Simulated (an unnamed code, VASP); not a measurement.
# Cross-check of H26C12S3O7 between VASP and the unnamed code

Wanted: the spread between two codes on one cell, functional and k mesh. Of the first pair: The structure shown is the start of the unnamed-code relaxation below; VASP solves that cell, so the two are compared at the walk's first step.

Main program and level: unnamed code; plane waves, with VASP 6.6.1 beside it; PBE with D3(BJ).

## (1) Set-up

The cell holds 192 atoms: 28 O, 12 S, 48 C and 104 H. Cell: a = 13.149 Å, b = 13.149 Å, c = 13.149 Å, α = 90.0°, β = 90.0°, γ = 90.0°.

## (2) the unnamed code: relaxation, PBE with D3(BJ)

The unnamed code runs on its default PAW (the set named soft_2) files.

The two programs are compared at the cell with which this relaxation starts, whose forces are those of its first step.

File input.yaml:

```yaml
crystal:
  lattice:
    - [13.14856, 0.0, 0.0]
    - [0.0, 13.14856, 0.0]
    - [0.0, 0.0, 13.14856]
  atoms:
    - { symbol: O, position: [0.40239, 0.26098, 0.99351] }
    - { symbol: S, position: [0.41992, 0.18673, 0.90926] }
    - { symbol: O, position: [0.5204, 0.15668, 0.88084] }
    - { symbol: C, position: [0.35903, 0.22721, 0.79571] }
    - { symbol: C, position: [0.26698, 0.15771, 0.77634] }
    - { symbol: C, position: [0.29157, 0.05495, 0.83027] }
    - { symbol: C, position: [0.3491, 0.07447, 0.9275] }
    - { symbol: H, position: [0.33784, 0.30967, 0.80231] }
    - { symbol: H, position: [0.41448, 0.2117, 0.73934] }
    - { symbol: H, position: [0.23893, 0.15106, 0.69796] }
    - { symbol: H, position: [0.20361, 0.18842, 0.81989] }
    - { symbol: H, position: [0.23216, 0.01341, 0.85475] }
    - { symbol: H, position: [0.33773, 0.01462, 0.7783] }
    - { symbol: H, position: [0.39401, 0.01766, 0.95046] }
    - { symbol: H, position: [0.30059, 0.09897, 0.99098] }
    - { symbol: O, position: [0.57828, 0.70179, 0.03782] }
    - { symbol: S, position: [0.62229, 0.66258, 0.12946] }
    - { symbol: O, position: [0.5743, 0.6902, 0.22305] }
    - { symbol: C, position: [0.74777, 0.6847, 0.13517] }
    - { symbol: C, position: [0.79272, 0.5967, 0.07177] }
    - { symbol: C, position: [0.73578, 0.50575, 0.10809] }
    - { symbol: C, position: [0.62549, 0.52836, 0.1133] }
    - { symbol: H, position: [0.76742, 0.75219, 0.0933] }
    - { symbol: H, position: [0.77997, 0.6931, 0.21331] }
    - { symbol: H, position: [0.87471, 0.59914, 0.09042] }
    - { symbol: H, position: [0.78046, 0.62209, 0.98836] }
    - { symbol: H, position: [0.7491, 0.4423, 0.0646] }
    - { symbol: H, position: [0.76455, 0.48022, 0.18191] }
    - { symbol: H, position: [0.6055, 0.49988, 0.19195] }
    - { symbol: H, position: [0.57742, 0.50387, 0.04624] }
[... 156 atom lines left out ...]
    - { symbol: O, position: [0.11286, 0.93606, 0.72423] }
    - { symbol: H, position: [0.16205, 0.94801, 0.66746] }
    - { symbol: H, position: [0.09318, 0.00269, 0.75517] }
    - { symbol: O, position: [0.57754, 0.57136, 0.41526] }
    - { symbol: H, position: [0.58724, 0.62734, 0.46582] }
    - { symbol: H, position: [0.53345, 0.59595, 0.35838] }
kpoints:
  mp_grid: { grid: [1, 1, 1] }
hamiltonian:
  xc: pbe
  dispersion: d3bj
scf:
  occupations: { method: fixed }
output:
  forces: true
relax:
  f_tol: 0.05
  max_steps: 200
```

The run is started by

```
$ dft run input.yaml --threads 4 --pin off --max-ram 8192MiB --backend cpu --events-out ev --progress --plain --runs-dir out
```

Numbers of over 12 decimals in the logs are rounded to 6 here.

Output:

```text
Engine: dft, x86_64-unknown-linux-gnu
Pseudopotentials: kind: paw
Pseudopotential: O, paw, valence charge 6, recommended cutoff 420 eV (normal), O.paw
Pseudopotential: S, paw, valence charge 6, recommended cutoff 420 eV (normal), S.paw
Pseudopotential: C, paw, valence charge 4, recommended cutoff 420 eV (normal), C.paw
Pseudopotential: H, paw, valence charge 1, recommended cutoff 420 eV (normal), H.paw
Functional definition: PBE
  parameter kappa = 0.804
  parameter beta = 0.066725
  exchange = pbe_x(kappa = kappa, mu = beta*pi^2/3)
  correlation = pbe_c(beta = beta)
Crystal: 192 atoms, lattice volume = 2273.184 Å³
Basis set: ecut = 420 eV, 44299 PW (Γ), exchange–correlation on 180×180×180 points (8 copies of the dense FFT grid, shifted against one another)
Bands: 460, of which v1, the nominal top of the filled ones, is band 268 counted from 1 (267 counted from 0)
Symmetry: 1 space group operations
Space group: P1 (ITA 1), of the structure as read, at distance tolerance 1.3e-4 Å
k-points: 1
Non-local potential: O, projectors of the file, l = 0: 2, l = 1: 2, l = 2: 1
Non-local potential: S, projectors of the file, l = 0: 2, l = 1: 2, l = 2: 2
Non-local potential: C, projectors of the file, l = 0: 2, l = 1: 2, l = 2: 1
Non-local potential: H, projectors of the file, l = 0: 2, l = 1: 1
PAW form: soft (Blöchl's): semilocal exchange-correlation on the pseudo side does not see the compensation charge
PAW one-centre angular grid: O, 110 points (default); XC on 64 Gauss nodes
PAW one-centre angular grid: S, 110 points (default); XC on 64 Gauss nodes
PAW one-centre angular grid: C, 110 points (default); XC on 64 Gauss nodes
PAW one-centre angular grid: H, 110 points (default); XC on 64 Gauss nodes
Initial density: superposition of atomic densities (neutral atoms: chi_scale 0, normalization atom), corrected by the library's trained network
Initial wavefunctions: pseudopotential atomic-orbital guess
Functional: x = pbe(κ = 0.804, μ = 0.219515), c = pbe(β = 0.066725)
SCF iter   1: F=—  HF=-40408.973681 eV  |F-HF|=—  |Δ(HF+E_count)|=         —  Δρ=6.78e-3  dr2=1.27e0  ethr=1.77e-3  ⟨swp⟩=5.0  Hψ=1551  notcnv=0  defer=187
preconditioner: auto → Resta (q_TF=auto, 2.144 Å⁻¹)  ε∞=2.3  [insulator: Δε(μ)=4.718 eV  Ē_g=15.264 eV  n_scr=388 (ndim 8)  ℏωp=17.6 eV  f_vac=0.303  ε∞_Penn≈2.3]
SCF iter   2: F=—  HF=-40408.631845 eV  |F-HF|=—  |Δ(HF+E_count)|=   3.42e-1  Δρ=3.81e-3  dr2=2.44e-1  ethr=2.37e-4  ⟨swp⟩=2.0  Hψ=725  notcnv=0  defer=190
SCF iter   3: F=—  HF=-40408.610590 eV  |F-HF|=—  |Δ(HF+E_count)|=   2.13e-2  Δρ=1.45e-3  dr2=6.50e-2  ethr=4.56e-5  ⟨swp⟩=3.0  Hψ=544  notcnv=0  defer=80
automatic band count: iteration 3 solves 350 bands in place of 460: the levels show a gap, and the empty bands left out lie too high to hold charge; the band table lists the bands solved (type scf.n_extra_bands for more)
SCF iter   4: F=—  HF=-40408.608599 eV  |F-HF|=—  |Δ(HF+E_count)|=   1.99e-3  Δρ=6.27e-4  dr2=1.30e-2  ethr=1.21e-5  ⟨swp⟩=4.0  Hψ=405  notcnv=0  defer=80
SCF iter   5: F=—  HF=-40408.607322 eV  |F-HF|=—  |Δ(HF+E_count)|=   1.28e-3  Δρ=2.61e-4  dr2=2.05e-3  ethr=2.42e-6  ⟨swp⟩=2.0  Hψ=613  notcnv=0  defer=80
SCF iter   6: F=—  HF=-40408.606852 eV  |F-HF|=—  |Δ(HF+E_count)|=   4.69e-4  Δρ=1.13e-4  dr2=3.20e-4  ethr=3.83e-7  ⟨swp⟩=2.0  Hψ=540  notcnv=0  defer=80
SCF iter   7: F=-40408.606747 eV  HF=-40408.606760 eV  |F-HF|=1.27e-5  |Δ(HF+E_count)|=   9.23e-5  Δρ=2.94e-5  dr2=2.56e-5  ethr=1.17e-8  ⟨swp⟩=3.0  Hψ=1216  notcnv=0
SCF 1 converged in 7 iterations: F = -40408.606747 eV  dr2 = 2.56e-5
  greatest PAW one-centre occupation: 0.882 electrons in one spin orbital (limit 2), on the O atom at site 135 (counted from 0), in its partial waves of l = 0
relax step   1: F+E_penalty+E_count = -40408.60674718 eV  Δ(F+E_penalty+E_count) = +0.000e0 eV  max|allowed force component| = 5.230e0 eV/Å  Δτ_max = 0.0000 Å  (7 SCF iters, dr2 threshold 6.25e-5 eV, accepted)
Initial density: handed on by an earlier stage of this run
Initial wavefunctions: those handed on with the density
iter 1 solved again at ethr=6.62e-4 eV; its pass at ethr=3.10e-3 eV (dr2=3.55e0 eV) is discarded
SCF iter   1: F=—  HF=-40418.983010 eV  |F-HF|=—  |Δ(HF+E_count)|=         —  Δρ=1.69e-2  dr2=3.59e0  ethr=6.62e-4  ⟨swp⟩=1.0  Hψ=1152  notcnv=0  defer=75
automatic band count: iteration 1 solves 350 bands in place of 460: the levels show a gap, and the empty bands left out lie too high to hold charge; the band table lists the bands solved (type scf.n_extra_bands for more)
preconditioner: auto → Resta (q_TF=auto, 2.144 Å⁻¹)  ε∞=2.8  [insulator: Δε(μ)=4.789 eV  Ē_g=13.073 eV  n_scr=388 (ndim 8)  ℏωp=17.6 eV  f_vac=0.301  ε∞_Penn≈2.8]
SCF iter   2: F=—  HF=-40418.303973 eV  |F-HF|=—  |Δ(HF+E_count)|=   6.79e-1  Δρ=7.80e-3  dr2=5.58e-1  ethr=6.62e-4  ⟨swp⟩=2.0  Hψ=482  notcnv=0  defer=80
[...]
- { symbol: H, position: [0.993431, 0.503015, 0.665013] }
    - { symbol: H, position: [0.828754, 0.453793, 0.587455] }
    - { symbol: H, position: [0.814587, 0.581780, 0.627721] }
    - { symbol: H, position: [0.846812, 0.646304, 0.455709] }
    - { symbol: H, position: [0.764278, 0.539781, 0.432776] }
    - { symbol: O, position: [0.939804, 0.110073, -0.020804] }
    - { symbol: S, position: [0.975116, 1.020820, 0.923061] }
    - { symbol: O, position: [0.074344, 0.027893, 0.872202] }
    - { symbol: C, position: [0.881751, 0.977011, 0.831421] }
    - { symbol: C, position: [0.876360, 0.860518, 0.843671] }
    - { symbol: C, position: [-0.039015, 0.824432, 0.917369] }
    - { symbol: C, position: [-0.025875, 0.906496, -0.00149077] }
    - { symbol: H, position: [0.810201, 1.014841, 0.851151] }
    - { symbol: H, position: [0.907967, 1.002857, 0.756593] }
    - { symbol: H, position: [0.883901, 0.822791, 0.769740] }
    - { symbol: H, position: [0.801695, 0.840735, 0.875303] }
    - { symbol: H, position: [-0.059088, 0.751171, 0.951823] }
    - { symbol: H, position: [0.032713, 0.813897, 0.875935] }
    - { symbol: H, position: [0.045049, 0.903280, 1.042253] }
    - { symbol: H, position: [-0.091300, 0.912540, 0.050120] }
    - { symbol: O, position: [0.252510, 0.931713, 0.342017] }
    - { symbol: S, position: [0.225682, 0.849734, 0.270657] }
    - { symbol: O, position: [0.160501, 0.876635, 0.184702] }
    - { symbol: C, position: [0.173471, 0.741216, 0.337770] }
    - { symbol: C, position: [0.225911, 0.649990, 0.288869] }
    - { symbol: C, position: [0.337956, 0.680158, 0.274331] }
    - { symbol: C, position: [0.339740, 0.785610, 0.224873] }
    - { symbol: H, position: [0.194878, 0.749638, 0.418011] }
    - { symbol: H, position: [0.090658, 0.742372, 0.329259] }
    - { symbol: H, position: [0.190626, 0.631294, 0.215511] }
    - { symbol: H, position: [0.218510, 0.583335, 0.338263] }
    - { symbol: H, position: [0.376408, 0.682253, 0.348480] }
    - { symbol: H, position: [0.378280, 0.625314, 0.226151] }
    - { symbol: H, position: [0.332203, 0.782306, 0.141911] }
    - { symbol: H, position: [0.405748, 0.831943, 0.245352] }
    - { symbol: O, position: [0.701928, 0.967636, 0.017502] }
    - { symbol: S, position: [0.701433, 0.021876, 0.115346] }
    - { symbol: O, position: [0.773961, 0.986377, 0.191992] }
    - { symbol: C, position: [0.576022, 0.026557, 0.173111] }
    - { symbol: C, position: [0.559512, 0.138261, 0.205072] }
    - { symbol: C, position: [0.659966, 0.198573, 0.192463] }
    - { symbol: C, position: [0.713608, 0.156727, 0.098586] }
    - { symbol: H, position: [0.521164, -8.983107111026049e-5, 0.116302] }
    - { symbol: H, position: [0.579009, -0.027663, 0.236386] }
    - { symbol: H, position: [0.532188, 0.143324, 0.283664] }
[...]
- { symbol: O, position: [0.221097, 0.483806, 0.072789] }
    - { symbol: S, position: [0.150378, 0.432539, 1.003697] }
    - { symbol: O, position: [0.163433, 0.447961, 0.894219] }
    - { symbol: C, position: [0.020472, 0.460535, 1.044773] }
    - { symbol: C, position: [-0.022019, 0.360427, 0.087262] }
    - { symbol: C, position: [0.068084, 0.293434, 0.120453] }
    - { symbol: C, position: [0.145949, 0.298602, 0.034801] }
[...]
- { symbol: O, position: [0.858770, 0.108242, 0.581609] }
    - { symbol: S, position: [0.947831, 0.118462, 0.515278] }
    - { symbol: O, position: [0.029423, 0.187211, 0.547146] }
    - { symbol: C, position: [0.908695, 0.149895, 0.386423] }
    - { symbol: C, position: [0.968893, 0.076443, 0.319688] }
    - { symbol: C, position: [0.966673, 0.973547, 0.375141] }
    - { symbol: C, position: [0.999388, 0.993481, 0.484922] }
[...]
- { symbol: O, position: [0.731034, 0.366840, 0.965932] }
    - { symbol: S, position: [0.756379, 0.390403, 0.860072] }
    - { symbol: O, position: [0.826756, 0.474455, 0.840635] }
    - { symbol: C, position: [0.639142, 0.406941, 0.788074] }
    - { symbol: C, position: [0.647138, 0.332868, 0.698773] }
    - { symbol: C, position: [0.703742, 0.238077, 0.737975] }
    - { symbol: C, position: [0.798051, 0.276147, 0.794381] }
[...]
- { symbol: O, position: [0.265513, 0.930639, 0.558862] }
    - { symbol: H, position: [0.258228, 0.934966, 0.484765] }
    - { symbol: H, position: [0.299811, 0.864935, 0.568739] }
    - { symbol: O, position: [0.548404, 0.860426, 0.908790] }
    - { symbol: H, position: [0.542363, 0.804383, 0.957304] }
    - { symbol: H, position: [0.598646, 0.904975, 0.941049] }
    - { symbol: O, position: [0.110609, 0.887784, 0.700460] }
    - { symbol: H, position: [0.159017, 0.912725, 0.648832] }
    - { symbol: H, position: [0.105523, -0.058105, 0.751075] }
    - { symbol: O, position: [0.574709, 0.589476, 0.418640] }
    - { symbol: H, position: [0.592235, 0.623983, 0.482267] }
    - { symbol: H, position: [0.575199, 0.644388, 0.368467] }
```

Run time: 5.2 min. Hardware: 4 threads of Intel Xeon 6975P-C (Granite Rapids), shared host; peak memory 2.8 GiB.

The column dr2 measures how far the density is from self-consistency, as an energy; F and HF (Harris–Foulkes) agree once it is small.

## (3) VASP: single point, PBE with D3(BJ), start cell, pair 1

The same cell, functional and mesh now go to VASP, with its own data sets.

Lines of VASP's logs that name or quote its potential files are left out.

File INCAR:

```
SYSTEM = H26C12S3O7
PREC = Accurate
ENCUT = 520
EDIFF = 1E-06
NELM = 120
ISMEAR = 0
SIGMA = 0.01
LREAL = Auto
ALGO = Normal
GGA = PE
IVDW = 12
NBANDS = 402
LORBIT = 11
LWAVE = .FALSE.
LCHARG = .FALSE.
ISIF = 2
LASPH = .TRUE.
GGA_COMPAT = .FALSE.
EFERMI = MIDGAP
```

File POSCAR:

```
H26C12S3O7
1.0
   13.1485600000      0.0000000000      0.0000000000
    0.0000000000     13.1485600000      0.0000000000
    0.0000000000      0.0000000000     13.1485600000
O S C H
28 12 48 104
Direct
    0.4023862689      0.2609791490      0.9935080343
    0.5203991920      0.1566787542      0.8808417043
    0.5782762523      0.7017878764      0.0378216322
    0.5742986304      0.6901972535      0.2230510413
    0.6087434670      0.7310762547      0.5475276380
    0.7609502485      0.8365402751      0.5672104017
    0.2956901744      0.6038684084      0.5572169120
    0.3958304179      0.7642890172      0.6084316457
    0.4136118328      0.3242636456      0.5709598618
    0.4892018594      0.3117299537      0.3919668770
    0.9441718333      0.4525970905      0.3674622924
    0.9207700311      0.6390433629      0.3343864271
    0.9374562690      0.0304367931      0.0512375500
    0.0541884434      0.0509181234      0.9053082619
    0.2650708519      0.8772595630      0.3513692754
    0.2359117652      0.8732210980      0.1608769325
    0.6974908279      0.9631092682      0.0403009911
    0.7299202346      0.9606679363      0.2307933340
    0.2468863511      0.4915671374      0.0181921062
    0.1903478404      0.3790681261      0.8764381803
    0.8978701850      0.1110387753      0.5853036378
    0.0705172277      0.1151913213      0.5096907950
    0.7936762657      0.2379500113      0.9020835742
    0.8523366817      0.4090181739      0.8347301910
    0.2707825039      0.9240707728      0.5649896262
    0.5613010094      0.8701028858      0.9255766411
    0.1128564649      0.9360568762      0.7242313987
    0.5775385289      0.5713629477      0.4152622036
    0.4199167057      0.1867276721      0.9092630676
    0.6222886765      0.6625820622      0.1294590434
[... 156 atom lines left out ...]
    0.5669822399      0.7968477156      0.9452365886
    0.6139531629      0.9104799309      0.9627594200
    0.1620481634      0.9480125580      0.6674571208
    0.0931813065      0.0026923100      0.7551701479
    0.5872430137      0.6273386591      0.4658228734
    0.5334500508      0.5959511916      0.3583814501
```

File KPOINTS:

```
Automatic mesh
0
Gamma
1 1 1
0 0 0
```

The projector-augmented-wave data sets are O, S, C and H (PBE family, release 64).

The run is started by

```
$ export OMP_NUM_THREADS=3
$ mpirun -np 1 vasp_gam
```

Output:

```text
[banner, memory and clock lines left out]
running    1 mpi-ranks, on    1 nodes
[...]
Offloading initialized ...    1 GPUs detected
[...]
LDA part: xc-table for (Slater+PW92), standard interpolation
 POSCAR, INCAR and KPOINTS ok, starting setup
[...]
entering main loop
       N       E                     dE             d eps       ncg     rms          rms(c)
DAV:   1     0.424392738391E+04    0.42439E+04   -0.27541E+05   820   0.122E+03
DAV:   2    -0.644246243693E+03   -0.48882E+04   -0.46464E+04  1006   0.291E+02
DAV:   3    -0.115303660376E+04   -0.50879E+03   -0.50450E+03   992   0.980E+01
DAV:   4    -0.116548071078E+04   -0.12444E+02   -0.12381E+02  1024   0.170E+01
[...]
DAV:  19    -0.104272356545E+04    0.50867E-05   -0.40206E-06   952   0.811E-03    0.436E-03
DAV:  20    -0.104272356377E+04    0.16851E-05   -0.43746E-06   928   0.454E-03    0.318E-03
DAV:  21    -0.104272356291E+04    0.85241E-06   -0.42154E-07   680   0.261E-03
   1 F= -.10529742E+04 E0= -.10529742E+04  d E =0.000000E+00
```

Parts of OUTCAR (step 3):

```text
  FREE ENERGIE OF THE ION-ELECTRON SYSTEM (eV)
  ---------------------------------------------------
  free  energy   TOTEN  =     -1052.9742161454 eV

  energy  without entropy=    -1052.9742161454  energy(sigma->0) =    -1052.97421615
```

The run ends at a pressure of 3.52 GPa, with forces up to 5.7 eV/Å.

[end of part 1 of 2]

[Lines on the potential files, build, host, timing and source positions are cut from VASP's logs without a mark.]

[Logs are printed without paths, hosts, clocks, repeated set-up lines and the standing remarks that a program may print on its own settings, such as how far it seeks lower states.]

[Hosts, paths, dates, database ids (printed as entryN), source tags and the programs' standing remarks are cut or masked in the printed files.]

[VASP runs that did not converge can be left out without a line of their own.]
